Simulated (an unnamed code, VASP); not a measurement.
# Cross-check of Te2W between VASP and the unnamed code

Wanted: the spread between two codes on one cell, functional and k mesh. The cell is taken from a series of runs on this material, whose earlier steps may have relaxed, scaled, displaced or heated it; both programs get it as it stands.

Main program and level: unnamed code; plane waves, with VASP 6.6.1 beside it; LDA.

**1. Starting point**

The cell holds 3 atoms: 1 W and 2 Te. Its edges and angles: a = 3.380 Å, b = 3.406 Å, c = 30.424 Å, α = 90.0°, β = 90.0°, γ = 119.8°. Vacuum lies along c.

**2. VASP: zone-centre phonons, LDA**

Second derivatives magnify differences that forces hide, and they need a tight electronic threshold.

Lines of VASP's logs that name or quote its potential files are left out.

Contents of INCAR:

```
SYSTEM = Te2W
PREC = Accurate
ENCUT = 600
EDIFF = 1E-08
NELM = 120
ISMEAR = 1
SIGMA = 0.2
LREAL = .FALSE.
ALGO = Normal
GGA = PW92
NBANDS = 15
LASPH = .TRUE.
LORBIT = 11
LWAVE = .FALSE.
LCHARG = .FALSE.
ISIF = 2
IBRION = 8
GGA_COMPAT = .FALSE.
NELMDL = -8
KPAR = 2
```

Contents of POSCAR:

```
Te2W
1.0
    3.3802419978      0.0000000000      0.0000000000
   -1.6901209989      2.9569448899      0.0000000000
    0.0000000000      0.0000000000     30.4240000000
W Te
1 2
Direct
    0.0000000000      0.0000000000      0.3286878780
    0.3322002241      0.6644004482      0.3899986145
    0.6677997759      0.3355995518      0.2673771415
```

Contents of KPOINTS:

```
Automatic mesh
0
Gamma
15 15 1
0 0 0
```

PAW data sets: W and Te (LDA family, release 64).

The run is started by

```bash
mpirun -np 2 vasp_std
```

Numbers of over 12 decimals in the logs are rounded to 6 here.

The log of the run:

```text
[banner, memory and clock lines left out]
running    2 mpi-ranks, on    1 nodes
 distrk:  each k-point on    1 cores,    2 groups
 distr:  one band on    1 cores,    1 groups

 POSCAR found type information on POSCAR W Te
 POSCAR found :  2 types and       3 ions
|                                                                             |
|               ----> ADVICE to this user running VASP <----                  |
|                                                                             |
|     You enforced a specific xc type in the INCAR file but a different       |
|     [... a line on the potential file left out ...]
|     I HOPE YOU KNOW WHAT YOU ARE DOING!                                     |
|                                                                             |

 LDA part: xc-table for (Slater(with rela. corr.)+PW92), standard interpolation
 POSCAR, INCAR and KPOINTS ok, starting setup
 FFT: planning ... GRIDC
 FFT: planning ... GRID_SOFT
 FFT: planning ... GRID
 WAVECAR not read
 entering main loop
       N       E                     dE             d eps       ncg     rms          rms(c)
DAV:   1     0.124726059057E+03    0.12473E+03   -0.57224E+03  1920   0.925E+02
DAV:   2    -0.741719731966E+01   -0.13214E+03   -0.12363E+03  3253   0.144E+02
DAV:   3    -0.216666678470E+02   -0.14249E+02   -0.14040E+02  2697   0.582E+01
DAV:   4    -0.220831839446E+02   -0.41652E+00   -0.41482E+00  2541   0.130E+01
DAV:   5    -0.220965770879E+02   -0.13393E-01   -0.13391E-01  3121   0.221E+00
DAV:   6    -0.220967226686E+02   -0.14558E-03   -0.14558E-03  2655   0.206E-01
DAV:   7    -0.220967282101E+02   -0.55415E-05   -0.55415E-05  3147   0.350E-02
DAV:   8    -0.220967283258E+02   -0.11577E-06   -0.11576E-06  2678   0.380E-03    0.204E+01
DAV:   9    -0.215791562405E+02    0.51757E+00   -0.12483E+00  2424   0.627E+00    0.930E+00
DAV:  10    -0.214885778695E+02    0.90578E-01   -0.11178E+00  2424   0.630E+00    0.332E+00
DAV:  11    -0.213822124553E+02    0.10637E+00   -0.25071E-01  2256   0.352E+00    0.996E-01
DAV:  12    -0.213812506164E+02    0.96184E-03   -0.54509E-02  2515   0.133E+00    0.645E-01
DAV:  13    -0.213797089859E+02    0.15416E-02   -0.61237E-03  2466   0.523E-01    0.181E-01
DAV:  14    -0.213797715088E+02   -0.62523E-04   -0.82246E-04  2459   0.183E-01    0.888E-02
[...]
DAV:  23    -0.213807992580E+02   -0.53567E-05   -0.28073E-07  2410   0.180E-03    0.232E-03
DAV:  24    -0.213808028090E+02   -0.35509E-05   -0.89350E-08  2386   0.118E-03    0.804E-04
DAV:  25    -0.213808038395E+02   -0.10305E-05   -0.16824E-08  2148   0.759E-04    0.653E-04
DAV:  26    -0.213808049986E+02   -0.11591E-05   -0.39836E-08  2168   0.920E-04    0.703E-04
DAV:  27    -0.213808053666E+02   -0.36798E-06   -0.47430E-09  1959   0.366E-04    0.318E-04
DAV:  28    -0.213808054571E+02   -0.90467E-07   -0.37141E-10  1919   0.174E-04    0.154E-04
DAV:  29    -0.213808055155E+02   -0.58464E-07   -0.91151E-10  1681   0.204E-04    0.106E-04
DAV:  30    -0.213808055200E+02   -0.44668E-08    0.60021E-10  1744   0.109E-04
   1 F= -.21380806E+02 E0= -.21382686E+02  d E =0.564212E-02
 Linear response reoptimize wavefunctions to high precision
DAV:   1    -0.213808055332E+02   -0.13162E-07    0.68978E-10  1632   0.486E-05
DAV:   2    -0.213808055332E+02   -0.30013E-10    0.80165E-10  1800   0.188E-05
 Linear response DOF=           6
 Linear response progress:
  Degree of freedom:   1/  6
       N       E                     dE             d eps       ncg     rms          rms(c)
RMM:   1    -0.119219318284E+00   -0.11922E+00   -0.96948E-02  3165   0.173E+00
RMM:   2    -0.117102824677E+00    0.21165E-02   -0.24719E-03  2946   0.256E-01    0.105E-01
RMM:   3    -0.116819339066E+00    0.28349E-03   -0.16729E-04  3095   0.700E-02    0.597E-02
RMM:   4    -0.116767448627E+00    0.51890E-04   -0.18492E-04  3006   0.775E-02    0.828E-03
RMM:   5    -0.116793411246E+00   -0.25963E-04   -0.22719E-06  3331   0.100E-02    0.291E-03
RMM:   6    -0.116800916613E+00   -0.75054E-05   -0.19840E-07  3360   0.246E-03    0.858E-04
RMM:   7    -0.116800504746E+00    0.41187E-06   -0.12496E-08  3380   0.840E-04    0.451E-04
RMM:   8    -0.116798791288E+00    0.17135E-05   -0.58559E-09  3435   0.307E-04    0.118E-04
RMM:   9    -0.116798497494E+00    0.29379E-06    0.21298E-09  3529   0.929E-05    0.381E-05
RMM:  10    -0.116798569069E+00   -0.71575E-07    0.37509E-09  3449   0.323E-05    0.765E-06
RMM:  11    -0.116798594466E+00   -0.25397E-07    0.36931E-09  3650   0.102E-05    0.234E-06
RMM:  12    -0.116798596557E+00   -0.20909E-08    0.39966E-09  3228   0.407E-06    0.154E-06
 first order change of Fermi-energy   0.39042E-03
 force on displaced ion       1 direction 1 :  -9.566   0.000   0.000
 Linear response progress:
  Degree of freedom:   2/  6
       N       E                     dE             d eps       ncg     rms          rms(c)
RMM:   1    -0.119012519696E+00   -0.11901E+00   -0.96381E-02  3185   0.173E+00
RMM:   2    -0.116934343093E+00    0.20782E-02   -0.24685E-03  2944   0.255E-01    0.104E-01
RMM:   3    -0.116669625733E+00    0.26472E-03   -0.15885E-04  3081   0.685E-02    0.593E-02
RMM:   4    -0.116630422277E+00    0.39203E-04   -0.17496E-04  3016   0.756E-02    0.817E-03
RMM:   5    -0.116653698672E+00   -0.23276E-04   -0.20982E-06  3351   0.101E-02    0.332E-03
RMM:   6    -0.116660304695E+00   -0.66060E-05   -0.59402E-07  3361   0.301E-03    0.133E-03
RMM:   7    -0.116661138192E+00   -0.83350E-06    0.58707E-08  3368   0.116E-03    0.421E-04
RMM:   8    -0.116659587390E+00    0.15508E-05   -0.28313E-09  3509   0.336E-04    0.154E-04
RMM:   9    -0.116659186524E+00    0.40087E-06   -0.17441E-09  3502   0.998E-05    0.517E-05
RMM:  10    -0.116659216828E+00   -0.30305E-07   -0.10374E-09  3540   0.284E-05    0.206E-05
RMM:  11    -0.116659257991E+00   -0.41163E-07    0.26205E-09  3499   0.147E-05    0.376E-06
RMM:  12    -0.116659267387E+00   -0.93956E-08    0.34444E-09  3609   0.475E-06    0.194E-06
 first order change of Fermi-energy   0.19123E-02
 force on displaced ion       1 direction 2 :   0.000  -9.360   0.107
 Linear response progress:
  Degree of freedom:   3/  6
       N       E                     dE             d eps       ncg     rms          rms(c)
RMM:   1    -0.164254037478E+00   -0.16425E+00   -0.13209E-01  3532   0.189E+00
RMM:   2    -0.155081256274E+00    0.91728E-02   -0.51683E-03  2972   0.403E-01    0.179E-01
RMM:   3    -0.154729890864E+00    0.35137E-03   -0.45998E-04  3223   0.112E-01    0.981E-02
RMM:   4    -0.154800960757E+00   -0.71070E-04   -0.21266E-04  3184   0.777E-02    0.329E-02
RMM:   5    -0.154873439730E+00   -0.72479E-04   -0.36769E-05  3274   0.286E-02    0.149E-02
RMM:   6    -0.154935265588E+00   -0.61826E-04   -0.27287E-06  3257   0.112E-02    0.380E-03
RMM:   7    -0.154931365783E+00    0.38998E-05   -0.18259E-07  3362   0.297E-03    0.948E-04
RMM:   8    -0.154931504127E+00   -0.13834E-06    0.29725E-08  3433   0.773E-04    0.429E-04
RMM:   9    -0.154931222066E+00    0.28206E-06   -0.30192E-08  3382   0.389E-04    0.169E-04
RMM:  10    -0.154930935717E+00    0.28635E-06   -0.14918E-08  3456   0.202E-04    0.564E-05
RMM:  11    -0.154931060147E+00   -0.12443E-06   -0.63591E-09  3519   0.916E-05    0.295E-05
RMM:  12    -0.154931123150E+00   -0.63003E-07   -0.24239E-08  3506   0.104E-04    0.155E-05
RMM:  13    -0.154931123669E+00   -0.51867E-09   -0.67081E-08  3610   0.607E-05    0.658E-06
 first order change of Fermi-energy  -0.87728E-03
 force on displaced ion       1 direction 3 :  -0.000   0.107 -18.490
 Linear response progress:
  Degree of freedom:   4/  6
       N       E                     dE             d eps       ncg     rms          rms(c)
RMM:   1    -0.371339046677E-01   -0.37134E-01    0.12943E-02  8033   0.103E+00
RMM:   2    -0.365564272788E-01    0.57748E-03   -0.13808E-03  5611   0.248E-01    0.677E-02
RMM:   3    -0.365592309919E-01   -0.28037E-05   -0.75498E-05  5654   0.537E-02    0.391E-02
RMM:   4    -0.365613895593E-01   -0.21586E-05   -0.12942E-05  5754   0.207E-02    0.133E-02
RMM:   5    -0.365616956476E-01   -0.30609E-06   -0.13682E-06  5995   0.679E-03    0.235E-03
RMM:   6    -0.365529326121E-01    0.87630E-05   -0.33160E-07  5844   0.309E-03    0.531E-04
RMM:   7    -0.365527245184E-01    0.20809E-06    0.19099E-08  6219   0.574E-04    0.471E-04
RMM:   8    -0.365525886892E-01    0.13583E-06   -0.24346E-08  6109   0.201E-04    0.205E-04
RMM:   9    -0.365524973844E-01    0.91305E-07    0.84382E-09  6136   0.804E-05    0.319E-05
RMM:  10    -0.365524707835E-01    0.26601E-07    0.39332E-09  6360   0.219E-05    0.122E-05
RMM:  11    -0.365524596926E-01    0.11091E-07   -0.20877E-09  6233   0.743E-06    0.387E-06
RMM:  12    -0.365524552709E-01    0.44217E-08   -0.32439E-09  5663   0.351E-06    0.685E-07
 first order change of Fermi-energy  -0.44214E-03
 force on displaced ion       2 direction 1 :  -5.702   0.002   0.001
 Linear response progress:
  Degree of freedom:   5/  6
       N       E                     dE             d eps       ncg     rms          rms(c)
RMM:   1    -0.375075507357E-01   -0.37508E-01    0.13106E-02  4530   0.103E+00
RMM:   2    -0.368664088947E-01    0.64114E-03   -0.13759E-03  3157   0.248E-01    0.684E-02
RMM:   3    -0.368687519614E-01   -0.23431E-05   -0.76082E-05  3186   0.544E-02    0.396E-02
RMM:   4    -0.368714885684E-01   -0.27366E-05   -0.12370E-05  3253   0.213E-02    0.133E-02
RMM:   5    -0.368719552952E-01   -0.46673E-06   -0.13828E-06  3413   0.700E-03    0.263E-03
RMM:   6    -0.368661740315E-01    0.57813E-05   -0.45020E-08  3329   0.305E-03    0.145E-03
RMM:   7    -0.368628505726E-01    0.33235E-05   -0.21857E-07  3365   0.127E-03    0.498E-04
RMM:   8    -0.368626115494E-01    0.23902E-06   -0.12033E-08  3551   0.281E-04    0.267E-04
RMM:   9    -0.368625084028E-01    0.10315E-06   -0.12024E-09  3531   0.866E-05    0.590E-05
RMM:  10    -0.368624801017E-01    0.28301E-07    0.34742E-09  3587   0.252E-05    0.237E-05
RMM:  11    -0.368624608339E-01    0.19268E-07   -0.45844E-09  3488   0.110E-05    0.642E-06
RMM:  12    -0.368624559099E-01    0.49240E-08   -0.38498E-09  3399   0.408E-06    0.244E-06
 first order change of Fermi-energy   0.11210E-01
 force on displaced ion       2 direction 2 :   0.000  -5.630   0.055
 Linear response progress:
  Degree of freedom:   6/  6
       N       E                     dE             d eps       ncg     rms          rms(c)
RMM:   1    -0.926628832039E-01   -0.92663E-01    0.57418E-02  4577   0.120E+00
RMM:   2    -0.916072279043E-01    0.10557E-02   -0.29323E-03  3095   0.335E-01    0.210E-01
RMM:   3    -0.914324391484E-01    0.17479E-03   -0.71987E-04  3174   0.143E-01    0.180E-01
RMM:   4    -0.913977097185E-01    0.34729E-04   -0.27468E-04  3182   0.728E-02    0.850E-02
RMM:   5    -0.913616556522E-01    0.36054E-04   -0.89765E-05  3223   0.505E-02    0.164E-02
RMM:   6    -0.913563256476E-01    0.53300E-05   -0.38260E-06  3411   0.112E-02    0.775E-03
RMM:   7    -0.913524441732E-01    0.38815E-05   -0.15827E-06  3273   0.637E-03    0.311E-03
RMM:   8    -0.913535508033E-01   -0.11066E-05   -0.17166E-07  3410   0.148E-03    0.199E-03
RMM:   9    -0.913554447944E-01   -0.18940E-05   -0.30939E-08  3336   0.967E-04    0.794E-04
RMM:  10    -0.913571665143E-01   -0.17217E-05   -0.80254E-09  3393   0.439E-04    0.270E-04
RMM:  11    -0.913589111455E-01   -0.17446E-05   -0.85933E-09  3341   0.396E-04    0.125E-04
RMM:  12    -0.913597583373E-01   -0.84719E-06   -0.22265E-07  3579   0.232E-04    0.636E-05
RMM:  13    -0.913610931494E-01   -0.13348E-05   -0.13206E-07  3544   0.342E-04    0.730E-05
RMM:  14    -0.913610935376E-01   -0.38817E-09   -0.94696E-08  3728   0.172E-04    0.573E-05
 first order change of Fermi-energy  -0.29781E+00
 force on displaced ion       2 direction 3 :   0.000   0.053 -11.639
 Linear response finished
```

OUTCAR, selected parts (step 2):

```text
ion  position               nearest neighbor table
   1  0.000  0.000  0.329-   3 2.71   3 2.71   2 2.71   2 2.71   3 2.71   2 2.71
   2  0.332  0.664  0.390-   1 2.71   1 2.71   1 2.71
   3  0.668  0.336  0.267-   1 2.71   1 2.71   1 2.71

  LATTYP: Found a base centered orthorhombic cell.
 ALAT       =     3.3802419978
 B/A-ratio  =     1.7495462703
 C/A-ratio  =     9.0005390205

 Subroutine GETGRP returns: Found  4 space group operations
 (whereof  2 operations were pure point group operations)

The static configuration has the point symmetry C_1h.
 The point group associated with its full space group is C_2h.

 Found     64 irreducible k-points:

   k-points           NKPTS =     64   k-points in BZ     NKDIM =     64   number of bands    NBANDS=     15

   dimension x,y,z NGX =    28 NGY =   28 NGZ =  250
   dimension x,y,z NGXF=    56 NGYF=   56 NGZF=  500

   ENCUT  =  600.0 eV  44.10 Ry    6.64 a.u.   6.75  6.80 60.76*2*pi/ulx,y,z

   NELECT =      18.0000    total number of electrons

 k-points in reciprocal lattice and weights: Automatic mesh
   0.00000000  0.00000000  0.00000000       0.004
   0.06666667  0.00000000  0.00000000       0.018
   0.13333333 -0.00000000  0.00000000       0.018
   0.20000000  0.00000000  0.00000000       0.018
   0.26666667 -0.00000000  0.00000000       0.018
   0.33333333  0.00000000  0.00000000       0.018
   0.40000000 -0.00000000  0.00000000       0.018
   0.46666667  0.00000000  0.00000000       0.018
   0.00000000  0.06666667  0.00000000       0.009
[...]
0.00000000  0.46666667  0.00000000       0.009
   0.06666667  0.46666667  0.00000000       0.009

 average (electrostatic) potential at core
       1 -47.7364       2 -96.9715       3 -96.9715

  Total        0.5935575     -0.1463645     -0.0878239      0.0000000      0.0019796      0.0000000
  in kB        3.1272746     -0.7711502     -0.4627177      0.0000000      0.0104297      0.0000000
  external PRESSURE =       0.6311356 kB  Pullay stress =       0.0000000 kB

  energy-cutoff  :      600.00
  volume of cell :      304.09
      direct lattice vectors                 reciprocal lattice vectors
     3.380241998  0.000000000  0.000000000     0.295836807  0.169093446  0.000000000
    -1.690120999  2.956944890  0.000000000     0.000000000  0.338186891  0.000000000
     0.000000000  0.000000000 30.424000000     0.000000000  0.000000000  0.032868788

 POSITION                                       TOTAL-FORCE (eV/Angst)
 -----------------------------------------------------------------------------------
      0.00000      0.00000     10.00000         0.000000      0.000000      0.000000
      0.00000      1.96460     11.86532         0.000000      0.000544     -0.022078
      1.69012      0.99235      8.13468         0.000000     -0.000544      0.022078
 -----------------------------------------------------------------------------------
    total drift:                               -0.000000      0.000000     -0.000003

 Eigenvectors and eigenvalues of the dynamical matrix
 ----------------------------------------------------

   1 f  =    6.503658 THz    40.863691 2PiTHz  216.938695 cm-1    26.896958 meV
             X         Y         Z           dx          dy          dz
      0.000000  0.000000 10.000000     0.000000    0.009150   -0.762271
      0.000000  1.964596 11.865318    -0.000000   -0.005700    0.457599
      1.690121  0.992349  8.134682    -0.000000   -0.005700    0.457599

   2 f  =    5.183731 THz    32.570341 2PiTHz  172.910649 cm-1    21.438179 meV
             X         Y         Z           dx          dy          dz
      0.000000  0.000000 10.000000     0.000000   -0.000000    0.000000
      0.000000  1.964596 11.865318    -0.000000   -0.004714    0.707091
      1.690121  0.992349  8.134682    -0.000000    0.004714   -0.707091

   3 f  =    4.677097 THz    29.387066 2PiTHz  156.011158 cm-1    19.342910 meV
             X         Y         Z           dx          dy          dz
      0.000000  0.000000 10.000000     0.762458    0.000000    0.000000
      0.000000  1.964596 11.865318    -0.457525   -0.000000   -0.000000
      1.690121  0.992349  8.134682    -0.457525   -0.000000    0.000000

   4 f  =    4.625758 THz    29.064497 2PiTHz  154.298691 cm-1    19.130591 meV
             X         Y         Z           dx          dy          dz
      0.000000  0.000000 10.000000     0.000000   -0.762436   -0.009348
      0.000000  1.964596 11.865318    -0.000000    0.457462    0.005535
      1.690121  0.992349  8.134682    -0.000000    0.457462    0.005535

   5 f  =    3.561519 THz    22.377684 2PiTHz  118.799485 cm-1    14.729252 meV
             X         Y         Z           dx          dy          dz
      0.000000  0.000000 10.000000     0.000000   -0.000000    0.000000
      0.000000  1.964596 11.865318     0.707107    0.000000    0.000000
      1.690121  0.992349  8.134682    -0.707107   -0.000000   -0.000000

   6 f  =    3.550553 THz    22.308783 2PiTHz  118.433705 cm-1    14.683901 meV
             X         Y         Z           dx          dy          dz
      0.000000  0.000000 10.000000     0.000000    0.000000   -0.000000
      0.000000  1.964596 11.865318     0.000000   -0.707091   -0.004714
      1.690121  0.992349  8.134682    -0.000000    0.707091    0.004714

   7 f/i=    0.000414 THz     0.002600 2PiTHz    0.013802 cm-1     0.001711 meV
             X         Y         Z           dx          dy          dz
      0.000000  0.000000 10.000000     0.647038   -0.000000   -0.000000
      0.000000  1.964596 11.865318     0.539139   -0.000000   -0.000000
      1.690121  0.992349  8.134682     0.539139   -0.000000   -0.000000

   8 f/i=    0.000606 THz     0.003809 2PiTHz    0.020223 cm-1     0.002507 meV
             X         Y         Z           dx          dy          dz
      0.000000  0.000000 10.000000     0.000000    0.225748    0.606434
      0.000000  1.964596 11.865318     0.000000    0.188207    0.505189
      1.690121  0.992349  8.134682     0.000000    0.188207    0.505189

   9 f/i=    0.001697 THz     0.010666 2PiTHz    0.056622 cm-1     0.007020 meV
             X         Y         Z           dx          dy          dz
      0.000000  0.000000 10.000000     0.000000    0.606337   -0.226036
      0.000000  1.964596 11.865318     0.000000    0.505247   -0.188034
      1.690121  0.992349  8.134682     0.000000    0.505247   -0.188034

 ELASTIC MODULI CONTR FROM IONIC RELAXATION (kBar)
 Direction    XX          YY          ZZ          XY          YZ          ZX
 --------------------------------------------------------------------------------
 XX        -123.8977    -68.9537   -221.6444      0.0000     80.2854     -0.0000
 YY         -68.9537   -125.8608   -225.0147      0.0000    -77.5876     -0.0000
 ZZ        -221.6444   -225.0147   -514.6406      0.0000      1.5435     -0.0000
 XY           0.0000      0.0000      0.0000    -27.4963      0.0000     75.0091
 YZ          80.2854    -77.5876      1.5435      0.0000   -222.9080     -0.0000
 ZX          -0.0000     -0.0000     -0.0000     75.0091     -0.0000   -204.6229
 --------------------------------------------------------------------------------
```

This run has no spin polarisation, so a moment on W, if there is one, isn't seen. Energies printed during the response cycles are not total energies of the cell. The data set W keeps the semicore shell frozen, which is cheaper and a little less accurate.

[end of part 1 of 2]

[Lines on the potential files, build, host, timing and source positions are cut from VASP's logs without a mark.]

[Logs are printed without paths, hosts, clocks, repeated set-up lines and the standing remarks that a program may print on its own settings, such as how far it seeks lower states.]

[Hosts, paths, dates, database ids (printed as entryN), source tags and the programs' standing remarks are cut or masked in the printed files.]

[VASP runs that did not converge can be left out without a line of their own.]
